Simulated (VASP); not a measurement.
Data:

```
CELL_PARAMETERS angstrom
      1.24912    -2.13667     0.00000
      1.24912     2.13667     0.00000
      0.00000     0.00000     6.87972
ATOMIC_POSITIONS crystal
  C  0.00000 0.00000 0.25000
  C  0.00000 0.00000 0.75000
  C  0.33333 0.66667 0.25000
  C  0.69698 0.36365 0.75000
```

Computed with PBE GGA, VASP's PBE PAW potentials (set 64) (plane waves; VASP). Settings: 520 eV cut-off, 13×13×4 Γ-centred mesh, first-order Methfessel-Paxton smearing of 0.10 eV, potentials C.

### Question
Which forces act on the atoms, in eV/Å?

### Answer

```csv
atom,Fx,Fy,Fz
C1,0.013,0.136,0.000
C2,3.817,0.176,0.000
C3,-0.008,-0.135,0.000
C4,-3.821,-0.176,0.000
```

### Question
Give the stress tensor in GPa (positive for a compressed cell).

### Answer

```
-10.72    3.22    0.00
  3.22   -0.31    0.00
  0.00    0.00    2.65
```
The pressure is its mean diagonal, -2.79 GPa.

The compound is C in the graphite structure. The cell was not relaxed at this level.
